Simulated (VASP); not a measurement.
Computed with PBEsol GGA with spin-orbit coupling, VASP's PBE PAW potentials (set 64) (plane waves; VASP).

The input files of a VASP run:

### KPOINTS
```
Automatic mesh
0
Gamma
11 11 11
0 0 0
```

### INCAR
```
ALGO = Normal
EDIFF = 1E-6
ENCUT = 300
GGA = PS
GGA_COMPAT = .False.
ISIF = 2
ISMEAR = 0
LASPH = .True.
LCHARG = .False.
LMAXMIX = 4
LNONCOLLINEAR = .True.
LORBIT = 11
LREAL = .False.
LSORBIT = .True.
LWAVE = .False.
MAGMOM = 0.0 0.0 0.0 0.0 0.0 0.0 0.0 0.0 0.0
NELM = 100
PREC = Accurate
SIGMA = 0.272
SYSTEM = Ti2Ag
```

File POSCAR:
```
Ti2Ag
1
   -1.5031490000     1.5031490000     6.0343380000
    1.5031490000    -1.5031490000     6.0343380000
    1.5031490000     1.5031490000    -6.0343380000
Ti Ag
2 1
Direct
  0.3284900000   0.3284900000   0.0000000000
  0.6715100000   0.6715100000   0.0000000000
  0.0000000000   0.0000000000   0.0000000000
```

POTCAR, in this order: Ti_sv Ag (PBE.64 set). Program: vasp_ncl.

The resulting files:

File OSZICAR:
```
       N       E                     dE             d eps       ncg     rms          rms(c)
DAV:   1     0.350682490902E+03    0.35068E+03   -0.13025E+04 11098   0.140E+03
DAV:   2     0.237036806307E+02   -0.32698E+03   -0.32052E+03 10658   0.467E+02
DAV:   3    -0.188633690717E+02   -0.42567E+02   -0.41649E+02 17500   0.147E+02
DAV:   4    -0.233880111036E+02   -0.45246E+01   -0.44962E+01 15204   0.424E+01
DAV:   5    -0.236619554365E+02   -0.27394E+00   -0.27366E+00 16426   0.935E+00    0.132E+01
DAV:   6    -0.202586183476E+02    0.34033E+01   -0.13250E+01 12968   0.376E+01    0.482E+00
DAV:   7    -0.201716452374E+02    0.86973E-01   -0.15516E+00 13732   0.994E+00    0.227E+00
DAV:   8    -0.201542603747E+02    0.17385E-01   -0.26079E-01 14202   0.481E+00    0.170E+00
DAV:   9    -0.201455430336E+02    0.87173E-02   -0.34381E-02 14212   0.206E+00    0.292E-01
DAV:  10    -0.201452933081E+02    0.24973E-03   -0.11175E-02 15420   0.735E-01    0.134E-01
DAV:  11    -0.201452917726E+02    0.15354E-05   -0.90745E-04 14966   0.233E-01    0.671E-02
DAV:  12    -0.201452868900E+02    0.48826E-05   -0.16448E-04 15822   0.121E-01    0.211E-02
DAV:  13    -0.201452775257E+02    0.93644E-05   -0.16696E-05 14100   0.517E-02    0.776E-03
DAV:  14    -0.201452776866E+02   -0.16093E-06   -0.66521E-06 13574   0.183E-02
   1 F= -.20145278E+02 E0= -.20102927E+02  d E =-.847007E-01  mag=     0.0000    -0.0000     0.0000
```

**OUTCAR**
```
------------------------ aborting loop because EDIFF is reached ----------------------------------------
  FORCE on cell =-STRESS in cart. coord.  units (eV):
  Direction    XX          YY          ZZ          XY          YZ          ZX
  --------------------------------------------------------------------------------------
  Total       -3.3566777     -3.3566777     -3.0724769      0.0000000     -0.0000000      0.0000000
  in kB      -98.6112670    -98.6112670    -90.2621194      0.0000000     -0.0000000      0.0000000
  external PRESSURE =     -95.8282178 kB  Pullay stress =       0.0000000 kB
  volume of cell :       54.54
      direct lattice vectors                 reciprocal lattice vectors
    -1.503149000  1.503149000  6.034338000     0.000000000  0.332635022  0.082859131
     1.503149000 -1.503149000  6.034338000     0.332635022  0.000000000  0.082859131
     1.503149000  1.503149000 -6.034338000     0.332635022  0.332635022  0.000000000
 POSITION                                       TOTAL-FORCE (eV/Angst)
 -----------------------------------------------------------------------------------
      0.00000      0.00000      3.96444         0.000000      0.000000     -0.072211
      0.00000      0.00000      8.10424        -0.000000     -0.000000      0.072211
      0.00000      0.00000      0.00000        -0.000000     -0.000000     -0.000000
 -----------------------------------------------------------------------------------
    total drift:                               -0.000000      0.000000     -0.000000
  FREE ENERGIE OF THE ION-ELECTRON SYSTEM (eV)
  ---------------------------------------------------
  free  energy   TOTEN  =       -20.1452776866 eV

  energy  without entropy=      -20.0605770195  energy(sigma->0) =      -20.10292735

 total charge

# of ion       s       p       d       tot
------------------------------------------
    1        2.221   6.106   1.822  10.149
    2        2.221   6.106   1.822  10.149
    3        0.510   0.355   9.033   9.898
--------------------------------------------------
tot          4.952  12.567  12.677  30.196

 magnetization (x)

# of ion       s       p       d       tot
------------------------------------------
    1        0.000   0.000   0.000   0.000
    2        0.000   0.000   0.000   0.000
    3        0.000  -0.000   0.000  -0.000
--------------------------------------------------
tot          0.000  -0.000   0.000  -0.000

 magnetization (y)

# of ion       s       p       d       tot
------------------------------------------
    1        0.000   0.000   0.000   0.000
    2        0.000   0.000   0.000   0.000
    3       -0.000  -0.000  -0.000  -0.000
--------------------------------------------------
tot         -0.000  -0.000  -0.000  -0.000

 magnetization (z)

# of ion       s       p       d       tot
------------------------------------------
    1        0.000   0.000   0.000   0.000
    2        0.000   0.000   0.000   0.000
    3        0.000   0.000   0.000   0.000
--------------------------------------------------
tot          0.000   0.000   0.000   0.000

 Ion:    1  E_soc:     -0.0108773

 Ion:    2  E_soc:     -0.0108773

 Ion:    3  E_soc:     -0.0603544
```
(Selected blocks of OUTCAR.)

At this cut-off the stress carries a Pulay error, which pulls relaxed volumes low.

The structure comes from a computed database's Ti2Ag entry (I4/mmm); how it stands against other phases isn't given here. The cell was rescaled from that entry's and not relaxed at this level, so the large negative pressure is that of a stretched cell, not of the compound at rest. The run is one of a series of settings (GGA_COMPAT = .FALSE., LNONCOLLINEAR = .TRUE., LSORBIT = .TRUE., MAGMOM = 0.0 0.0 0.0 0.0 0.0 0.0 0.0 0.0 0.0, program vasp_ncl against the base run), some of them coarse on purpose.
